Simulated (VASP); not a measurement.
```cif
data_FeNi3
_chemical_formula_sum 'Fe1 Ni3'
_space_group_name_H-M_alt 'P 1'
_space_group_IT_number 1
_cell_length_a 3.51007
_cell_length_b 3.51007
_cell_length_c 3.51007
_cell_angle_alpha 90.000
_cell_angle_beta 90.000
_cell_angle_gamma 90.000
loop_
_space_group_symop_operation_xyz
  'x, y, z'
loop_
_atom_site_label
_atom_site_type_symbol
_atom_site_fract_x
_atom_site_fract_y
_atom_site_fract_z
_atom_site_occupancy
Fe1 Fe 0.00000 0.00000 0.00000 1
Ni1 Ni 0.00000 0.50000 0.50000 1
Ni2 Ni 0.50000 0.00000 0.50000 1
Ni3 Ni 0.50000 0.50000 0.00000 1
```
Starting moments (μB, in the order of the record's atoms Fe Ni Ni Ni): 3.2 0.7 0.7 0.7.

These are r2SCAN meta-GGA, VASP's PBE PAW potentials (set 64) (plane waves; VASP) values and carry that method's errors. Settings: 480 eV cut-off, 8×8×8 Γ-centred mesh, first-order Methfessel-Paxton smearing of 0.10 eV, potentials Fe Ni.

Each relaxation starts from this cell; other phases were not tried. The cell is not at zero pressure: at this level it is already under 0.63 GPa, so the volume changes below are smaller than those from the zero-pressure volume.

Problem. The cell is relaxed at 1 GPa. What happens?

Solution. The volume per atom goes from 10.81 to 10.79 Å³ (-0.2 %), and the cell becomes a = 3.5081 Å, b = 3.5081 Å, c = 3.5081 Å, α = 90.00°, β = 90.00°, γ = 90.00°, space group Pm-3m.

Problem. The cell is relaxed at 5 GPa. What happens?

Solution. The volume per atom goes from 10.81 to 10.60 Å³ (-1.9 %), and the cell becomes a = b = c = 3.4874 Å, α = β = γ = 90.00°, space group Pm-3m.

Failed runs are left out, and for metals the shear rows, which the mesh's noise covers.

The compound is Ni3Fe in the L1_2 structure. The spin order is the one that the start imposed; others were not tried in this run.
